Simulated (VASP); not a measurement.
A run of VASP 6.6.1:

Contents of INCAR:

```
  PREC = Accurate
  ENCUT = 520
  EDIFF = 1E-7
  ISMEAR = -1
  SIGMA = 0.1
  LREAL = False
  LASPH = True
  NELM = 60
  ALGO = Fast
  ISIF = 2
  LWAVE = False
  LCHARG = False
  GGA = PE
  NBANDS = 38
```

File KPOINTS:

```
Automatic mesh
0
Gamma
  9 9 9
```

POSCAR

```
YNi2Ge2
1.0
    0.0000000000      4.0974850000      0.0000000000
    4.0974850000      0.0000000000      0.0000000000
    2.0487430000      2.0487430000     -4.7700550000
Y Ni Ge
1 2 2
Direct
    0.0000000000      0.0000000000      0.0000000000
    0.7500000000      0.2500000000      0.5000000000
    0.2500000000      0.7500000000      0.5000000000
    0.3710000000      0.3710000000      0.2580000000
    0.6290000000      0.6290000000      0.7420000000
```

Potentials or basis: VASP PAW PBE potentials, release 64 (Y_sv, Ni, Ge_d).

The run is started by

```console
$ cat potpaw_PBE.64/Y_sv/POTCAR potpaw_PBE.64/Ni/POTCAR potpaw_PBE.64/Ge_d/POTCAR > POTCAR
$ mpirun -np 1 vasp_std > vasp.out
```

Hardware: 1 thread of Intel(R) Xeon(R) 6975P-C (Granite Rapids), on a shared host.

Question: Estimate the wall time of this run.

Answer: It took 7.9 min on 1 thread of Intel(R) Xeon(R) 6975P-C (Granite Rapids), on a shared host, peak memory 0.4 GiB. Counts: scf iterations 52, k points 75.
